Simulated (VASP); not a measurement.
# YP (Pm-3m) in VASP: a series of runs, part 2 of 2

VASP 6.6.1.

### Step 3. Single point, PBE (21.37 Å³/atom)

This run uses another cell than the first one, of 21.37 Å³/atom.

INCAR reads:

```
PREC = Accurate ; ENCUT = 500
EDIFF = 1E-6 ; ISMEAR = 0
SIGMA = 0.05 ; LREAL = F
LASPH = T ; NELM = 120
ALGO = Normal ; ISIF = 2
LWAVE = F ; LCHARG = F
GGA = PE ; NBANDS = 15
GGA_COMPAT = F
```

KPOINTS reads:

```
Automatic mesh
0
Gamma
  10 10 10
```

POSCAR reads:

```
YP
1.0
    3.4962994326      0.0000000000      0.0000000000
    0.0000000000      3.4962994326      0.0000000000
    0.0000000000      0.0000000000      3.4962994326
Y P
1 1
Direct
    0.0000000000      0.0000000000      0.0000000000
    0.5000000000      0.5000000000      0.5000000000
```

Potentials or basis: VASP PAW PBE potentials, release 64 (Y_sv, P).

On the command line:

```console
$ cat potpaw_PBE.64/Y_sv/POTCAR potpaw_PBE.64/P/POTCAR > POTCAR
$ mpirun -np 1 vasp_std > vasp.out
```

OUTCAR:

```text
PREC = Accurate
   ENCUT = 500
   EDIFF = 1E-6
   ISMEAR = 0
   LREAL = F
   LASPH = T
   NELM = 120
   ISIF = 2
   GGA = PE

 ion  position               nearest neighbor table
   1  0.000  0.000  0.000-   2 3.03   2 3.03   2 3.03   2 3.03   2 3.03   2 3.03   2 3.03   2 3.03

   2  0.500  0.500  0.500-   1 3.03   1 3.03   1 3.03   1 3.03   1 3.03   1 3.03   1 3.03   1 3.03

  LATTYP: Found a simple cubic cell.
 ALAT       =     3.4962994326

  Lattice vectors:

 A1 = (   3.4962994326,   0.0000000000,   0.0000000000)
 A2 = (   0.0000000000,   3.4962994326,   0.0000000000)
 A3 = (   0.0000000000,   0.0000000000,   3.4962994326)

Analysis of symmetry for initial positions (statically):
=====================================================================
 Subroutine PRICEL returns:
 Original cell was already a primitive cell.

 Routine SETGRP: Setting up the symmetry group for a
 simple cubic supercell.

 Subroutine GETGRP returns: Found 48 space group operations
 (whereof 48 operations were pure point group operations)
 out of a pool of 48 trial point group operations.

The static configuration has the point symmetry O_h .

Analysis of symmetry for dynamics (positions and initial velocities):
=====================================================================
 Subroutine PRICEL returns:
 Original cell was already a primitive cell.

 Routine SETGRP: Setting up the symmetry group for a
 simple cubic supercell.

 Subroutine GETGRP returns: Found 48 space group operations
 (whereof 48 operations were pure point group operations)
 out of a pool of 48 trial point group operations.

The dynamic configuration has the point symmetry O_h .

 Subroutine INISYM returns: Found 48 space group operations
 (whereof 48 operations are pure point group operations),
 and found     1 'primitive' translations

----------------------------------------------------------------------------------------

                                     Primitive cell

  volume of cell :      42.7391
[... 114 lines left out ...]
   GGA     = PE    functional components
   LHFCALC =     F    Hartree Fock is set to
   AEXX    =    0.0000 exact exchange contribution
   IVDW    =     0    specifies the selected vdW correction
   LEPSILON=     F    determine dielectric tensor
   LRPA    =     F    only Hartree local field effects (RPA)
 non-spin polarized calculation
 Gauss-broadening in eV      SIGMA  =   0.05
  energy-cutoff  :      500.00
  volume of cell :       42.74
 maximum number of plane-waves:      1108
 NGX is ok and might be reduce to    28
   NGX = 13   NGY = 13   NGZ = 13

 number of electron      16.0000000 magnetization

 Free energy of the ion-electron system (eV)
  ---------------------------------------------------
  ext. energy  EPLUGINS =         0.00000000
  ---------------------------------------------------
  free energy    TOTEN  =       -13.99713451 eV

  energy without entropy =      -13.99444788  energy(sigma->0) =      -13.99579119

 E-fermi :   5.5691     XC(G=0): -10.4760

 val. band max:        5.5607046325   @ k =   0.5000   0.4000   0.1000
 cond. band min:       5.6078035255   @ k =   0.4000   0.4000   0.0000
 fundamental gap:      0.0470988931
 Fermi energy:         5.5690690413

 k-point     1 :       0.0000    0.0000    0.0000
  band No.  band energies     occupation
      1     -37.2915      2.00000
      2     -17.1069      2.00000
      3     -17.1069      2.00000
      4     -17.1069      2.00000
      5      -5.5197      2.00000
      6       4.8105      2.00000
      7       4.8105      2.00000
      8       5.7657      0.00000
      9       5.7657      0.00000
     10       5.7657      0.00000
     11       9.5238      0.00000
     12       9.5238      0.00000
     13       9.5238      0.00000
     14       9.5292      0.00000
[... 401 lines left out ...]
      2     -17.3804      2.00000
      3     -17.1190      2.00000
      4     -17.1128      2.00000
      5      -4.4888      2.00000
      6       1.8849      2.00000
      7       4.2376      2.00000
      8       4.7615      2.00000
      9       6.0563      0.00000
     10       8.3317      0.00000
     11       8.8908      0.00000
     12      10.4010      0.00000
     13      10.7284      0.00000
     14      12.6890      0.00000
     15      12.8546      0.00000

 [... further k-points ...]
[... 5 lines left out ...]
  --------------------------------------------------------------------------------------
  -------------------------------------------------------------------------------------
  Total       -0.4699829     -0.4699829     -0.4699829      0.0000000      0.0000000     -0.0000000
  in kB      -17.6184146    -17.6184146    -17.6184146      0.0000000      0.0000000     -0.0000000
  external PRESSURE =     -17.6184146 kB  Pullay stress =       0.0000000 kB

 VOLUME and BASIS-vectors are now :
 -----------------------------------------------------------------------------
  energy-cutoff  :      500.00
  volume of cell :       42.74
      direct lattice vectors                 reciprocal lattice vectors
     3.496299433  0.000000000  0.000000000     0.286016693  0.000000000  0.000000000
     0.000000000  3.496299433  0.000000000     0.000000000  0.286016693  0.000000000
     0.000000000  0.000000000  3.496299433     0.000000000  0.000000000  0.286016693

 POSITION                                       TOTAL-FORCE (eV/Angst)
 -----------------------------------------------------------------------------------
      0.00000      0.00000      0.00000         0.000000      0.000000      0.000000
      1.74815      1.74815      1.74815         0.000000      0.000000      0.000000
 -----------------------------------------------------------------------------------
    total drift:                               -0.000000      0.000000      0.000000

  FREE ENERGIE OF THE ION-ELECTRON SYSTEM (eV)
  ---------------------------------------------------
  free  energy   TOTEN  =       -13.9971345138 eV

  energy  without entropy=      -13.9944478752  energy(sigma->0) =      -13.99579119
```

stdout:

```text
POSCAR found type information on POSCAR Y P
 POSCAR found :  2 types and       2 ions
 scaLAPACK will be used
 LDA part: xc-table for (Slater+PW92), standard interpolation
 POSCAR, INCAR and KPOINTS ok, starting setup
 FFT: planning ... GRIDC
 FFT: planning ... GRID_SOFT
 FFT: planning ... GRID
 WAVECAR not read
 entering main loop
```

Wall time 15 s (1 thread of Intel Xeon 6975P-C (Granite Rapids), shared host); peak memory 0.19 GiB.

What came out:

| Property | Result |
| --- | --- |
| Free energy | -13.9971 eV |
| Pressure | -1.8 GPa |
| Band gap on the k mesh | zero (bands 8 and 9 overlap by 0.43 eV) |

Caveat: semilocal functionals underestimate gaps, and a narrow one can read as zero.

### Step 4. Single point, PBE (21.79 Å³/atom)

This run uses another cell than the first one, of 21.79 Å³/atom.

INCAR reads:

```
ALGO = Normal
EDIFF = 1E-6
ENCUT = 500
GGA = PE
GGA_COMPAT = False
ISIF = 2
ISMEAR = 0
LASPH = True
LCHARG = True
LELF = True
LREAL = False
LVHAR = True
LWAVE = False
NBANDS = 15
NELM = 120
PREC = Accurate
SIGMA = 0.05
```

KPOINTS reads:

```
k-points
0
Gamma
  10 10 10
```

POSCAR reads:

```
YP
1.0
    3.5190033118      0.0000000000      0.0000000000
    0.0000000000      3.5190033118      0.0000000000
    0.0000000000      0.0000000000      3.5190033118
Y P
1 1
Direct
    0.0000000000      0.0000000000      0.0000000000
    0.5000000000      0.5000000000      0.5000000000
```

On the command line:

```console
$ cat potpaw_PBE.64/Y_sv/POTCAR potpaw_PBE.64/P/POTCAR > POTCAR
$ mpirun -np 1 vasp_std > vasp.out
```

Wall time 16 s (1 thread of Intel Xeon 6975P-C (Granite Rapids), shared host); peak memory 0.19 GiB.

The run converged. Its results:

```
Free energy            : -13.9842 eV
Pressure               : -3.2 GPa
Band gap on the k mesh : zero (bands 8 and 9 overlap by 0.42 eV)
```

Levels at points of the mesh, in eV from the Fermi level:
```tsv
k point	band 4	band 5	band 6	band 7	band 8	band 9	band 10	band 11	band 12	band 13
(0.00, 0.00, 0.00)	-22.74	-11.00	-0.71	-0.71	0.18	0.18	0.18	3.76	3.88	3.88
(0.50, 0.00, 0.00)	-22.70	-9.48	-5.13	-0.88	-0.88	0.34	4.39	4.91	5.36	5.96
(0.50, 0.50, 0.00)	-22.67	-9.31	-2.94	-2.94	-0.57	1.15	2.02	2.02	2.81	5.63
(0.50, 0.50, 0.50)	-23.01	-8.04	-4.05	-4.05	-4.05	4.03	4.03	4.03	5.77	5.77
```

Caveat: the cell stands under tension; semilocal functionals underestimate gaps, and a narrow one can read as zero.

### Step 5. Single point, PBE (22.42 Å³/atom)

This run uses another cell than the first one, of 22.42 Å³/atom.

INCAR reads:

```
SYSTEM = YP
ALGO     = Normal         ! electronic algorithm
EDIFF    = 1E-6           ! SCF threshold, eV
ENCUT    = 500            ! plane-wave cutoff, eV
GGA      = PE             ! functional
GGA_COMPAT= .FALSE.      
ISIF     = 2              ! what is computed and relaxed
ISMEAR   = 0              ! smearing method
LASPH    = .TRUE.         ! aspherical terms in the spheres
LCHARG   = .FALSE.        ! write CHGCAR
LREAL    = .FALSE.        ! projectors in reciprocal space
LWAVE    = .FALSE.        ! write WAVECAR
NBANDS   = 15             ! bands
NELM     = 120            ! most SCF steps
PREC     = Accurate       ! precision mode
SIGMA    = 0.05           ! smearing width, eV
```

KPOINTS reads:

```
k-points
0
G
  10 10 10
  0 0 0
```

POSCAR reads:

```
YP
1.0
    3.5525196463      0.0000000000      0.0000000000
    0.0000000000      3.5525196463      0.0000000000
    0.0000000000      0.0000000000      3.5525196463
Y P
1 1
Direct
    0.0000000000      0.0000000000      0.0000000000
    0.5000000000      0.5000000000      0.5000000000
```

On the command line:

```console
$ cat potpaw_PBE.64/Y_sv/POTCAR potpaw_PBE.64/P/POTCAR > POTCAR
$ mpirun -np 1 vasp_std > vasp.out
```

It took 15 s on 1 thread of Intel Xeon 6975P-C (Granite Rapids), shared host; peak memory 0.19 GiB.

Results (log left out):

```
Free energy            : -13.9512 eV
Pressure               : -5.2 GPa
Band gap on the k mesh : zero (bands 8 and 9 overlap by 0.39 eV)
```

Levels at points of the mesh, in eV from the Fermi level:
```
           k point  band 6  band 7  band 8  band 9  band 10  band 11
(0.00, 0.00, 0.00)   -0.65   -0.65    0.16    0.16     0.16     3.47
(0.50, 0.00, 0.00)   -5.02   -0.85   -0.85    0.36     4.26     4.75
(0.50, 0.50, 0.00)   -2.89   -2.89   -0.56    1.11     2.00     2.00
(0.50, 0.50, 0.50)   -3.92   -3.92   -3.92    3.92     3.92     3.92
```

Caveat: the cell stands under tension; semilocal functionals underestimate gaps, and a narrow one can read as zero.

### Step 6. Single point, PBE (23.05 Å³/atom)

This run uses another cell than the first one, of 23.05 Å³/atom.

INCAR reads:

```
  ALGO = Normal
  EDIFF = 1E-6
  ENCUT = 500
  GGA = PE
  GGA_COMPAT = F
  ISIF = 2
  ISMEAR = 0
  LASPH = T
  LCHARG = T
  LELF = T
  LREAL = F
  LVHAR = T
  LWAVE = F
  NBANDS = 15
  NELM = 120
  PREC = Accurate
  SIGMA = 0.05
```

KPOINTS reads:

```
k-points
0
Gamma
  10 10 10
```

POSCAR reads:

```
YP
1.0
    3.5854152183      0.0000000000      0.0000000000
    0.0000000000      3.5854152183      0.0000000000
    0.0000000000      0.0000000000      3.5854152183
Y P
1 1
Direct
    0.0000000000      0.0000000000      0.0000000000
    0.5000000000      0.5000000000      0.5000000000
```

Potentials or basis: VASP PAW PBE potentials, release 64 (Y_sv, P).

On the command line:

```console
$ cat potpaw_PBE.64/Y_sv/POTCAR potpaw_PBE.64/P/POTCAR > POTCAR
$ mpirun -np 1 vasp_std > vasp.out
```

It took 17 s on 1 thread of Intel Xeon 6975P-C (Granite Rapids), shared host; peak memory 0.19 GiB.

The run converged. Its results:

- Free energy: -13.9038 eV
- Pressure: -6.9 GPa
- Band gap on the k mesh: zero (bands 8 and 9 overlap by 0.37 eV)

Levels at points of the mesh, in eV from the Fermi level:
```tsv
k point	band 4	band 5	band 6	band 7	band 8	band 9	band 10	band 11	band 12	band 13
(0.00, 0.00, 0.00)	-22.94	-10.75	-0.60	-0.60	0.13	0.13	0.13	3.20	3.68	3.68
(0.50, 0.00, 0.00)	-22.91	-9.38	-4.92	-0.82	-0.82	0.37	4.13	4.59	5.43	5.55
(0.50, 0.50, 0.00)	-22.88	-9.16	-2.84	-2.84	-0.54	1.07	1.97	1.97	2.58	5.27
(0.50, 0.50, 0.50)	-23.16	-8.04	-3.81	-3.81	-3.81	3.82	3.82	3.82	5.39	5.39
```

Caveat: the cell stands under tension; semilocal functionals underestimate gaps, and a narrow one can read as zero.

### Step 7. Summary

```tsv
level	potentials or basis	cell	gap on the mesh (eV)	pressure (GPa)
LDA	VASP PAW LDA potentials, release 64 (Y_sv, P)	a = 3.473 Å, 2 atoms	none	-5.5
PBE	VASP PAW PBE potentials, release 64 (Y_sv, P)	a = 3.496 Å, 2 atoms	none	-1.8
PBE	VASP PAW PBE potentials, release 64 (Y_sv, P)	a = 3.519 Å, 2 atoms	none	-3.2
PBE	VASP PAW PBE potentials, release 64 (Y_sv, P)	a = 3.553 Å, 2 atoms	none	-5.2
PBE	VASP PAW PBE potentials, release 64 (Y_sv, P)	a = 3.585 Å, 2 atoms	none	-6.9
```

Alike in all rows: task single point; no spin polarisation; k mesh 10 × 10 × 10; cutoff (eV) 500; smearing gaussian 0.05 eV.

Caveats: semilocal functionals underestimate gaps, and a narrow one can read as zero; the cell stands under tension (at least some runs).

Absolute energies hang on the potentials; compare differences alone.

The gap in the log of VASP goes by the Fermi energy; the results here count the filled bands.